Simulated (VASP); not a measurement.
OSZICAR of a VASP run on NbC (rock salt):

**OSZICAR**
```
       N       E                     dE             d eps       ncg     rms          rms(c)
DAV:   1     0.148475554960E+03    0.14848E+03   -0.91682E+03  1128   0.141E+03
DAV:   2    -0.141317530047E+02   -0.16261E+03   -0.15528E+03  1300   0.483E+02
DAV:   3    -0.237277572706E+02   -0.95960E+01   -0.92842E+01  1628   0.956E+01
DAV:   4    -0.242924826229E+02   -0.56473E+00   -0.56139E+00  1732   0.232E+01
DAV:   5    -0.243103078011E+02   -0.17825E-01   -0.17816E-01  1688   0.366E+00    0.124E+01
DAV:   6    -0.206847600765E+02    0.36255E+01   -0.20446E+01  1728   0.383E+01    0.392E+00
DAV:   7    -0.205115705806E+02    0.17319E+00   -0.96992E-01  1616   0.101E+01    0.212E+00
DAV:   8    -0.205049879436E+02    0.65826E-02   -0.13411E-01  1620   0.418E+00    0.638E-01
DAV:   9    -0.205026408263E+02    0.23471E-02   -0.18223E-02  1556   0.135E+00    0.312E-01
DAV:  10    -0.205029950660E+02   -0.35424E-03   -0.13739E-03  1776   0.456E-01    0.788E-02
DAV:  11    -0.205029551697E+02    0.39896E-04   -0.29926E-04  1472   0.128E-01    0.211E-02
DAV:  12    -0.205029555543E+02   -0.38453E-06   -0.25260E-05  1756   0.699E-02    0.594E-03
DAV:  13    -0.205029552631E+02    0.29117E-06   -0.47141E-07   956   0.661E-03
   1 F= -.20502955E+02 E0= -.20503125E+02  d E =0.510570E-03
```

Which electronic solver shows in the log?

It is blocked Davidson (ALGO = Normal, or the opening steps of other solvers). The INCAR had ALGO = Normal.

Can the final energy be trusted as converged?

The run converged. It stopped with EDIFF = 1E-6, NELM = 100 (PBE GGA, plane waves, VASP's PBE PAW potentials (set 64)).

The compound is NbC in the rock salt structure. The cell was not relaxed at this level. The electron count is odd and the run is not spin-polarised, which forces a metal.
